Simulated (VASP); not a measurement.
These are PBE GGA with D3 dispersion (zero damping), VASP's PBE PAW potentials (set 64) (plane waves; VASP) values and carry that method's errors.

Input for VASP

INCAR:
```
ALGO = Normal
EDIFF = 1E-7
EDIFFG = -0.01
ENCUT = 520
GGA = PE
IBRION = 2
ISIF = 4
ISMEAR = 0
IVDW = 11
LASPH = .True.
LCHARG = .False.
LMAXMIX = 4
LREAL = .False.
LWAVE = .False.
NELM = 100
NSW = 30
PREC = Accurate
SIGMA = 0.05
SYSTEM = CdI2
```

KPOINTS:
```
Automatic mesh
0
Gamma
 6 6 3
0 0 0
```

### POSCAR
```
CdI2
1.0
  2.0925272797  -3.6243638532   0.0000000000
  2.0925272797   3.6243638532   0.0000000000
  0.0000000000   0.0000000000   6.7956009068
Cd I
1 2
direct
  1.0000000000   1.0000000000   0.0000000000
  0.3333330000   0.6666670000   0.2499034016
  0.6666670000   0.3333330000   0.7500965984
```

POTCAR, in this order: Cd I (PBE.64 set). Program: vasp_std.

What VASP printed:

**OSZICAR**
```
       N       E                     dE             d eps       ncg     rms          rms(c)
DAV:   1     0.165995802669E+03    0.16600E+03   -0.11908E+04   578   0.132E+03
DAV:   2     0.354246541241E+01   -0.16245E+03   -0.15872E+03   680   0.281E+02
DAV:   3    -0.560028316536E+01   -0.91427E+01   -0.91283E+01   697   0.686E+01
DAV:   4    -0.573385331684E+01   -0.13357E+00   -0.13356E+00   882   0.760E+00
DAV:   5    -0.573460408139E+01   -0.75076E-03   -0.75076E-03   752   0.513E-01    0.739E+00
DAV:   6    -0.544233301120E+01    0.29227E+00   -0.67630E-01   607   0.908E+00    0.598E+00
DAV:   7    -0.542116822666E+01    0.21165E-01   -0.26460E-01   652   0.348E+00    0.205E+00
DAV:   8    -0.541977122177E+01    0.13970E-02   -0.37975E-02   609   0.237E+00    0.490E-01
DAV:   9    -0.541961294833E+01    0.15827E-03   -0.31485E-03   714   0.653E-01    0.170E-01
DAV:  10    -0.541965613274E+01   -0.43184E-04   -0.29765E-04   641   0.175E-01    0.378E-02
DAV:  11    -0.541966331962E+01   -0.71869E-05   -0.18950E-05   744   0.392E-02    0.149E-02
DAV:  12    -0.541966507107E+01   -0.17514E-05   -0.23223E-06   718   0.135E-02    0.655E-03
DAV:  13    -0.541966528188E+01   -0.21081E-06   -0.85615E-07   620   0.699E-03    0.154E-03
DAV:  14    -0.541966521019E+01    0.71689E-07   -0.67919E-08   555   0.275E-03
   1 F= -.61628258E+01 E0= -.61628258E+01  d E =-.616283E+01
       N       E                     dE             d eps       ncg     rms          rms(c)
DAV:   1    -0.542754004825E+01   -0.78748E-02   -0.46575E-01   578   0.303E+00    0.340E-01
DAV:   2    -0.542906036553E+01   -0.15203E-02   -0.16715E-02   656   0.688E-01    0.131E-01
DAV:   3    -0.542903359313E+01    0.26772E-04   -0.18886E-04   729   0.928E-02    0.887E-02
DAV:   4    -0.542902394802E+01    0.96451E-05   -0.59623E-05   664   0.451E-02    0.253E-02
DAV:   5    -0.542902286128E+01    0.10867E-05   -0.68962E-06   614   0.152E-02    0.105E-02
DAV:   6    -0.542902280892E+01    0.52363E-07   -0.19445E-07   621   0.355E-03
   2 F= -.61729425E+01 E0= -.61729425E+01  d E =-.101167E-01
       N       E                     dE             d eps       ncg     rms          rms(c)
DAV:   1    -0.543060019129E+01   -0.15773E-02   -0.20079E+00   578   0.626E+00    0.689E-01
DAV:   2    -0.543725326296E+01   -0.66531E-02   -0.73012E-02   654   0.143E+00    0.276E-01
DAV:   3    -0.543713508699E+01    0.11818E-03   -0.81968E-04   712   0.193E-01    0.191E-01
DAV:   4    -0.543709887174E+01    0.36215E-04   -0.26259E-04   648   0.943E-02    0.577E-02
DAV:   5    -0.543709843612E+01    0.43562E-06   -0.30205E-05   639   0.317E-02    0.222E-02
DAV:   6    -0.543709817630E+01    0.25982E-06   -0.75099E-07   748   0.724E-03    0.133E-02
DAV:   7    -0.543709808450E+01    0.91795E-07   -0.15861E-06   635   0.682E-03    0.372E-03
DAV:   8    -0.543709801454E+01    0.69968E-07   -0.22441E-07   563   0.274E-03
   3 F= -.61816296E+01 E0= -.61816296E+01  d E =-.188039E-01
       N       E                     dE             d eps       ncg     rms          rms(c)
DAV:   1    -0.543710188696E+01   -0.38025E-05   -0.23018E-03   580   0.212E-01    0.223E-02
DAV:   2    -0.543710902509E+01   -0.71381E-05   -0.80075E-05   663   0.477E-02    0.942E-03
DAV:   3    -0.543710874790E+01    0.27719E-06   -0.84047E-07   705   0.611E-03    0.673E-03
DAV:   4    -0.543710843317E+01    0.31473E-06   -0.31866E-07   524   0.331E-03    0.191E-03
DAV:   5    -0.543710832348E+01    0.10969E-06   -0.48746E-08   301   0.133E-03    0.653E-04
DAV:   6    -0.543710832638E+01   -0.28995E-08   -0.49589E-09   298   0.501E-04
   4 F= -.61816386E+01 E0= -.61816386E+01  d E =-.188128E-01
       N       E                     dE             d eps       ncg     rms          rms(c)
DAV:   1    -0.544162019714E+01   -0.45119E-02   -0.21482E-01   580   0.332E+00    0.336E-01
DAV:   2    -0.543962980729E+01    0.19904E-02   -0.37595E-03   631   0.536E-01    0.175E-01
DAV:   3    -0.543876474414E+01    0.86506E-03   -0.96324E-04   624   0.248E-01    0.805E-02
DAV:   4    -0.543866080278E+01    0.10394E-03   -0.25410E-04   670   0.126E-01    0.241E-02
DAV:   5    -0.543866262255E+01   -0.18198E-05   -0.15801E-05   706   0.354E-02    0.109E-02
DAV:   6    -0.543866332101E+01   -0.69846E-06   -0.76496E-07   663   0.644E-03    0.443E-03
DAV:   7    -0.543866357517E+01   -0.25415E-06   -0.21823E-07   562   0.334E-03    0.133E-03
DAV:   8    -0.543866358314E+01   -0.79713E-08   -0.32453E-08   312   0.120E-03
   5 F= -.61826981E+01 E0= -.61826981E+01  d E =-.105956E-02
       N       E                     dE             d eps       ncg     rms          rms(c)
DAV:   1    -0.544600731533E+01   -0.73437E-02   -0.43636E-01   580   0.473E+00    0.478E-01
DAV:   2    -0.544198586294E+01    0.40215E-02   -0.76315E-03   630   0.759E-01    0.249E-01
DAV:   3    -0.544023224826E+01    0.17536E-02   -0.19556E-03   632   0.359E-01    0.114E-01
DAV:   4    -0.544002709526E+01    0.20515E-03   -0.51644E-04   662   0.182E-01    0.346E-02
DAV:   5    -0.544003066423E+01   -0.35690E-05   -0.31176E-05   690   0.501E-02    0.161E-02
DAV:   6    -0.544003214378E+01   -0.14796E-05   -0.16402E-06   672   0.947E-03    0.632E-03
DAV:   7    -0.544003264870E+01   -0.50491E-06   -0.44019E-07   663   0.475E-03    0.198E-03
DAV:   8    -0.544003267319E+01   -0.24491E-07   -0.69774E-08   414   0.166E-03
   6 F= -.61832603E+01 E0= -.61832603E+01  d E =-.162177E-02
```

**OUTCAR**
```
------------------------ aborting loop because EDIFF is reached ----------------------------------------
 Edisp (eV)   -0.74323
  FORCE on cell =-STRESS in cart. coord.  units (eV):
  Direction    XX          YY          ZZ          XY          YZ          ZX
  --------------------------------------------------------------------------------------
  Total       0.91074     0.91074     0.91069     0.00000     0.00000     0.00000
  in kB      14.15609    14.15609    14.15540     0.00000     0.00000     0.00000
  external pressure =       14.16 kB  Pullay stress =        0.00 kB
  volume of cell :      103.08
      direct lattice vectors                 reciprocal lattice vectors
     2.104648692 -3.645358846  0.000000000     0.237569340 -0.137160708  0.000000000
     2.104648692  3.645358846  0.000000000     0.237569340  0.137160708  0.000000000
    -0.000000000  0.000000000  6.717549641     0.000000000  0.000000000  0.148863805
  FREE ENERGIE OF THE ION-ELECTRON SYSTEM (eV)
  ---------------------------------------------------
  free  energy   TOTEN  =        -6.1832603445 eV

  energy  without entropy=       -6.1832603445  energy(sigma->0) =       -6.18326034

 reached required accuracy - stopping structural energy minimisation
```
(Selected blocks of OUTCAR.)

File CONTCAR:
```
CdI2
   1.00000000000000
     2.1046486917174998   -3.6453588463856739    0.0000000000000000
     2.1046486917174998    3.6453588463856739    0.0000000000000000
    -0.0000000000000000    0.0000000000000000    6.7175496406047852
  Cd              I
     1     2
Direct
     0.0000000000000000    1.0000000000000000    0.0000000000000000
     0.3333330000000032    0.6666669999999968    0.2584574365762508
     0.6666669999999968    0.3333330000000032    0.7415425634237491
```

OUTCAR:
```
 val. band max:        2.3710215731   @ k =   0.0000   0.0000   0.3333

 cond. band min:       4.7136179504   @ k =   0.5000  -0.0000   0.3333


 Fermi energy:         2.6207071043

 k-point     1 :       0.0000    0.0000    0.0000
  band No.  band energies     occupation
      1      -9.8491      2.00000
      2      -9.0700      2.00000
      3      -5.2471      2.00000
      4      -5.2471      2.00000
      5      -5.1374      2.00000
      6      -5.0488      2.00000
      7      -5.0488      2.00000
      8      -1.5665      2.00000
      9       2.1060      2.00000
     10       2.1060      2.00000
     11       2.1961      2.00000
     12       2.1961      2.00000
     13       2.2963      2.00000
     14       4.8542      0.00000
     15       6.8631      0.00000
     16       8.7855      0.00000
     17       8.7855      0.00000

 k-point     2 :       0.1667   -0.0000    0.0000
  band No.  band energies     occupation
      1      -9.7083      2.00000
      2      -9.0508      2.00000
      3      -5.2275      2.00000
      4      -5.1859      2.00000
      5      -5.1062      2.00000
      6      -5.0537      2.00000
      7      -5.0437      2.00000
      8      -1.4109      2.00000
      9       0.8545      2.00000
     10       1.4634      2.00000
     11       1.6003      2.00000
     12       2.3435      2.00000
     13       2.3676      2.00000
     14       5.6935      0.00000
     15       7.5386      0.00000
     16       8.2326      0.00000
     17       9.0439      0.00000

 k-point     3 :       0.3333   -0.0000    0.0000
  band No.  band energies     occupation
      1      -9.3793      2.00000
      2      -9.0291      2.00000
      3      -5.2086      2.00000
      4      -5.1369      2.00000
      5      -5.0559      2.00000
      6      -5.0100      2.00000
      7      -4.9695      2.00000
      8      -1.2559      2.00000
      9      -0.2269      2.00000
     10       0.3501      2.00000
     11       1.0424      2.00000
...
```

Unless said otherwise, spin-orbit coupling is left out, though it shifts the bands of the heavy elements here.

The compound is CdI2 in the 1T layered structure. This cell is one point of a volume scan, at 0.94 of the reference volume. Symmetry was kept, so distortions that lower it aren't found.
